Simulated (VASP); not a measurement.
All values below come from revTPSS meta-GGA, VASP's PBE PAW potentials (set 64) (plane waves; VASP).

VASP input:

INCAR:
```
SYSTEM = Li
PREC = Accurate; ENCUT = 520; LREAL = F
LASPH = T
EDIFF = 1E-6; NELM = 100; ALGO = Normal
LMIXTAU = T
ISMEAR = 1; SIGMA = 0.1
METAGGA = RTPSS
IBRION = 2; NSW = 60; ISIF = 3
EDIFFG = -0.01
LWAVE = F; LCHARG = F
```

### KPOINTS
```
Automatic mesh
0
Gamma
14 14 14
0 0 0
```

File POSCAR:
```
Li
1
   -1.7020121412     1.7020121412     1.7020121412
    1.7020121412    -1.7020121412     1.7020121412
    1.7020121412     1.7020121412    -1.7020121412
Li
1
Direct
  1.0000000000   0.0000000000   0.0000000000
```

POTCAR, in this order: Li_sv (PBE.64 set). Program: vasp_std.

Output of the run:

**OUTCAR**
```
 ion  position               nearest neighbor table
   1  0.000  0.000  0.000-
  LATTYP: Found a body centered cubic cell.
 ALAT       =     3.4040242824
 Subroutine PRICEL returns:
 Original cell was already a primitive cell.
 Subroutine GETGRP returns: Found 48 space group operations
The static configuration has the point symmetry O_h .
The dynamic configuration has the point symmetry O_h .
 Subroutine INISYM returns: Found 48 space group operations
 Subroutine IBZKPT returns following result:
 Found    104 irreducible k-points:

 Following reciprocal coordinates:
            Coordinates               Weight
  0.000000  0.000000  0.000000      1.000000
  0.071429  0.000000  0.000000     12.000000
  0.142857  0.000000  0.000000     12.000000
  0.214286  0.000000  0.000000     12.000000
  0.285714  0.000000  0.000000     12.000000
  0.357143  0.000000  0.000000     12.000000
  0.428571  0.000000  0.000000     12.000000
  0.500000  0.000000  0.000000      6.000000
  0.071429  0.071429  0.000000     24.000000
  0.142857  0.071429 -0.000000     48.000000
...
```

### OSZICAR
```
       N       E                     dE             d eps       ncg     rms          rms(c)
DAV:   1     0.425809309045E+02    0.42581E+02   -0.12697E+06  1040   0.511E+06
DAV:   2     0.391545479484E+02   -0.34264E+01   -0.33292E+01  1040   0.279E+04
DAV:   3     0.905479659475E+00   -0.38249E+02   -0.37880E+02  2080   0.115E+03
DAV:   4    -0.185018416740E+01   -0.27557E+01   -0.26080E+01  2080   0.610E+02
DAV:   5    -0.250411237000E+01   -0.65393E+00   -0.65025E+00  1930   0.179E+03    0.180E+00
DAV:   6    -0.263606864328E+01   -0.13196E+00   -0.10014E+01  1515   0.326E+01    0.473E-01
DAV:   7    -0.267577302515E+01   -0.39704E-01   -0.25562E-01  1245   0.653E+00    0.293E-01
DAV:   8    -0.221031787064E+01    0.46546E+00   -0.16276E+04  1040   0.197E+05    0.177E-01
DAV:   9    -0.268700436435E+01   -0.47669E+00   -0.22915E+00  1040   0.149E+01    0.203E-01
DAV:  10    -0.268478567763E+01    0.22187E-02   -0.58571E-02  1230   0.280E+00    0.565E-02
DAV:  11    -0.268814443951E+01   -0.33588E-02   -0.14351E-02  1505   0.115E+00    0.322E-02
DAV:  12    -0.268837941545E+01   -0.23498E-03   -0.37800E-04  1150   0.270E-01    0.335E-02
DAV:  13    -0.268806925756E+01    0.31016E-03   -0.57203E-04  1060   0.219E-01    0.278E-02
DAV:  14    -0.268762454306E+01    0.44471E-03   -0.39202E-03  1125   0.815E-01    0.325E-02
DAV:  15    -0.268847908435E+01   -0.85454E-03   -0.72425E-04  1070   0.376E-01    0.272E-02
DAV:  16    -0.268862632880E+01   -0.14724E-03   -0.19182E-04  1255   0.146E-01    0.383E-02
DAV:  17    -0.268849126512E+01    0.13506E-03   -0.10448E-04  1095   0.142E-01    0.270E-02
DAV:  18    -0.268861680667E+01   -0.12554E-03   -0.60030E-05  1100   0.124E-01    0.192E-02
DAV:  19    -0.268865205770E+01   -0.35251E-04   -0.13693E-05  1420   0.436E-02    0.167E-02
DAV:  20    -0.268868095317E+01   -0.28895E-04   -0.11217E-05  1340   0.543E-02    0.117E-02
DAV:  21    -0.268869522039E+01   -0.14267E-04   -0.56327E-06  1470   0.375E-02    0.889E-03
DAV:  22    -0.268870353285E+01   -0.83125E-05   -0.34035E-06  1335   0.297E-02    0.674E-03
DAV:  23    -0.268871023253E+01   -0.66997E-05   -0.36586E-06  1360   0.287E-02    0.519E-03
DAV:  24    -0.268871480850E+01   -0.45760E-05   -0.38383E-06  1330   0.297E-02    0.361E-03
DAV:  25    -0.268871707083E+01   -0.22623E-05   -0.39603E-06  1420   0.293E-02    0.226E-03
DAV:  26    -0.268871698244E+01    0.88388E-07   -0.17632E-06  1375   0.209E-02
   1 F= -.26887170E+01 E0= -.26884171E+01  d E =-.268872E+01
       N       E                     dE             d eps       ncg     rms          rms(c)
DAV:   1    -0.268902447733E+01   -0.30741E-03   -0.83520E-04  1090   0.412E-01    0.609E-02
DAV:   2    -0.268882676629E+01    0.19771E-03   -0.71305E-04  1635   0.193E-01    0.623E-02
DAV:   3    -0.268837919658E+01    0.44757E-03   -0.27436E-03  1110   0.794E-01    0.128E-01
DAV:   4    -0.268885654807E+01   -0.47735E-03   -0.45907E-03  1040   0.119E+00    0.616E-02
DAV:   5    -0.268849247668E+01    0.36407E-03   -0.89185E-04  1075   0.340E-01    0.402E-02
DAV:   6    -0.268865286258E+01   -0.16039E-03   -0.33799E-03  1040   0.412E-01    0.313E-02
DAV:   7    -0.268880723574E+01   -0.15437E-03   -0.18567E-03  1080   0.491E-01    0.748E-03
DAV:   8    -0.268883503663E+01   -0.27801E-04   -0.24098E-04  1080   0.208E-01    0.160E-03
DAV:   9    -0.268883675823E+01   -0.17216E-05   -0.26602E-05  1610   0.450E-02    0.256E-03
DAV:  10    -0.268884041442E+01   -0.36562E-05   -0.17385E-06  1040   0.118E-02    0.131E-03
DAV:  11    -0.268883314783E+01    0.72666E-05   -0.80859E-06  1325   0.389E-02    0.222E-03
DAV:  12    -0.268883666785E+01   -0.35200E-05   -0.92138E-07  1040   0.103E-02    0.377E-03
DAV:  13    -0.268883359590E+01    0.30719E-05   -0.83814E-07  1085   0.141E-02    0.409E-03
DAV:  14    -0.268883252564E+01    0.10703E-05   -0.78455E-08   520   0.449E-03    0.467E-03
DAV:  15    -0.268883251142E+01    0.14221E-07   -0.30705E-08   520   0.207E-03
   2 F= -.26888325E+01 E0= -.26885326E+01  d E =-.115529E-03
       N       E                     dE             d eps       ncg     rms          rms(c)
DAV:   1    -0.269063871824E+01   -0.18062E-02   -0.77531E-03  1100   0.125E+00    0.190E-01
DAV:   2    -0.268915604195E+01    0.14827E-02   -0.74647E-03  1600   0.629E-01    0.199E-01
DAV:   3    -0.273678983342E+01   -0.47634E-01   -0.15176E-01  1445   0.400E+00    0.745E-01
DAV:   4    -0.268503715240E+01    0.51753E-01   -0.13135E-01  1625   0.370E+00    0.880E-02
DAV:   5    -0.268843769982E+01   -0.34005E-02   -0.20291E-02  1165   0.132E+00    0.261E-02
DAV:   6    -0.268905739700E+01   -0.61970E-03   -0.92077E-04  1100   0.370E-01    0.945E-03
DAV:   7    -0.268908261703E+01   -0.25220E-04   -0.27615E-04  1430   0.145E-01    0.949E-03
DAV:   8    -0.268907170807E+01    0.10909E-04   -0.22516E-05  1070   0.728E-02    0.450E-03
DAV:   9    -0.268907810227E+01   -0.63942E-05   -0.89880E-06  1050   0.584E-02    0.178E-03
DAV:  10    -0.268905766786E+01    0.20434E-04   -0.99441E-05  1110   0.137E-01    0.159E-03
DAV:  11    -0.268907010104E+01   -0.12433E-04   -0.16410E-05  1075   0.499E-02    0.283E-03
DAV:  12    -0.268907612360E+01   -0.60226E-05   -0.12821E-05  1250   0.413E-02    0.397E-03
DAV:  13    -0.268907610412E+01    0.19481E-07   -0.11079E-06  1065   0.105E-02
   3 F= -.26890761E+01 E0= -.26887767E+01  d E =-.359122E-03
```

File OUTCAR:
```
------------------------ aborting loop because EDIFF is reached ----------------------------------------
  FORCE on cell =-STRESS in cart. coord.  units (eV):
  Direction    XX          YY          ZZ          XY          YZ          ZX
  --------------------------------------------------------------------------------------
  Total       -0.0067535     -0.0067535     -0.0067535     -0.0000000     -0.0000000      0.0000000
  in kB       -0.5585747     -0.5585747     -0.5585747     -0.0000000     -0.0000000      0.0000000
  external PRESSURE =      -0.5585747 kB  Pullay stress =       0.0000000 kB
  volume of cell :       19.37
      direct lattice vectors                 reciprocal lattice vectors
    -1.691862693  1.691862693  1.691862693     0.000000000  0.295532257  0.295532257
     1.691862693 -1.691862693  1.691862693     0.295532257  0.000000000  0.295532257
     1.691862693  1.691862693 -1.691862693     0.295532257  0.295532257  0.000000000
 POSITION                                       TOTAL-FORCE (eV/Angst)
 -----------------------------------------------------------------------------------
      0.00000      0.00000      0.00000         0.000000     -0.000000      0.000000
 -----------------------------------------------------------------------------------
    total drift:                                0.000000      0.000000     -0.000000
  FREE ENERGIE OF THE ION-ELECTRON SYSTEM (eV)
  ---------------------------------------------------
  free  energy   TOTEN  =        -2.6890761041 eV

  energy  without entropy=       -2.6881777487  energy(sigma->0) =       -2.68877665

 reached required accuracy - stopping structural energy minimisation
```
(Selected blocks of OUTCAR.)

### CONTCAR
```
Li
   1.00000000000000
    -1.6918626930570246    1.6918626930570246    1.6918626930570246
     1.6918626930570246   -1.6918626930570246    1.6918626930570246
     1.6918626930570246    1.6918626930570246   -1.6918626930570246
  Li
     1
Direct
     0.0000000000000000    0.0000000000000000    0.0000000000000000
```

OUTCAR:
```
 val. band max:        0.7634560904   @ k =   0.2857   0.2143  -0.0000

 cond. band min:       0.7962786584   @ k =  -0.3571   0.4286   0.1429


 Fermi energy:         0.7728152879

 k-point     1 :       0.0000    0.0000    0.0000
  band No.  band energies     occupation
      1     -47.1004      2.00000
      2      -2.9169      2.00000
      3      16.1050      0.00000
      4      16.1050      0.00000
      5      16.1051      0.00000

 k-point     2 :       0.0714    0.0000    0.0000
  band No.  band energies     occupation
      1     -47.0987      2.00000
      2      -2.8150      2.00000
      3      15.3873      0.00000
      4      15.5865      0.00000
      5      15.9192      0.00000

 k-point     3 :       0.1429    0.0000    0.0000
  band No.  band energies     occupation
      1     -47.0959      2.00000
      2      -2.5133      2.00000
      3      13.4016      0.00000
      4      14.5746      0.00000
      5      15.4031      0.00000

 k-point     4 :       0.2143    0.0000    0.0000
  band No.  band energies     occupation
      1     -47.0914      2.00000
      2      -2.0104      2.00000
      3      11.0050      0.00000
      4      13.5770      0.00000
      5      14.7243      0.00000

 k-point     5 :       0.2857    0.0000    0.0000
  band No.  band energies     occupation
      1     -47.0873      2.00000
      2      -1.3126      2.00000
      3       8.6928      0.00000
      4      12.7494      0.00000
      5      14.0685      0.00000

 k-point     6 :       0.3571    0.0000    0.0000
  band No.  band energies     occupation
      1     -47.0829      2.00000
      2      -0.4423      2.00000
      3       6.6306      0.00000
      4      12.1423      0.00000
      5      13.5517      0.00000

 k-point     7 :       0.4286    0.0000    0.0000
  band No.  band energies     occupation
      1     -47.0796      2.00000
      2       0.4974      2.00069
      3       4.9656      0.00000
...
```

The compound is Li in the bcc structure. This run relaxes it. Symmetry was kept, so distortions that lower it aren't found. The start is the result of an earlier pass, yet it was still at -0.25 GPa and the cell shrank again, from 19.72 to 19.37 Å³. The volume has not settled between passes, so this cell should not be taken as the converged revTPSS one. Li is a metal: the spacing between the printed band edges comes from the finite k-mesh.
